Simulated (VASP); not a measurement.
OSZICAR of a VASP run on KCl (rock salt):

OSZICAR:
```
       N       E                     dE             d eps       ncg     rms          rms(c)
DAV:   1     0.109537160560E+03    0.10954E+03   -0.74254E+03   696   0.121E+03
DAV:   2    -0.195661073577E+01   -0.11149E+03   -0.10225E+03   912   0.298E+02
DAV:   3    -0.739023311062E+01   -0.54336E+01   -0.54038E+01   900   0.599E+01
DAV:   4    -0.756432073357E+01   -0.17409E+00   -0.17388E+00  1144   0.105E+01
DAV:   5    -0.756601362085E+01   -0.16929E-02   -0.16927E-02   900   0.105E+00    0.565E+00
DAV:   6    -0.732844402531E+01    0.23757E+00   -0.44607E-01   840   0.436E+00    0.435E+00
DAV:   7    -0.730532186685E+01    0.23122E-01   -0.10298E-01   920   0.219E+00    0.220E+00
DAV:   8    -0.730519869174E+01    0.12318E-03   -0.11836E-02   944   0.109E+00    0.221E-01
DAV:   9    -0.730516458567E+01    0.34106E-04   -0.47695E-04   936   0.172E-01    0.725E-02
DAV:  10    -0.730521985365E+01   -0.55268E-04   -0.61043E-05   996   0.584E-02    0.111E-02
DAV:  11    -0.730522023244E+01   -0.37879E-06   -0.27721E-06   872   0.156E-02
   1 F= -.57812501E+01 E0= -.57812501E+01  d E =-.578125E+01
```

Q: Which electronic solver shows in the log?

A: It is blocked Davidson (ALGO = Normal, or the opening steps of other solvers). The INCAR had ALGO = Normal.

Q: Can the final energy be trusted as converged?

A: Self-consistency was reached. It stopped with EDIFF = 1E-6, NELM = 100, NSW = 40 and EDIFFG = -0.02 after 1 ionic step (LDA (Ceperley-Alder, Perdew-Zunger), plane waves, VASP's LDA PAW potentials (set 64)).

The compound is KCl in the rock salt structure. This run relaxes it under an external pressure of 5 GPa (PSTRESS = 50), so F and E0 in the last line are enthalpies: they include the PV term, which the energies in the DAV lines leave out.
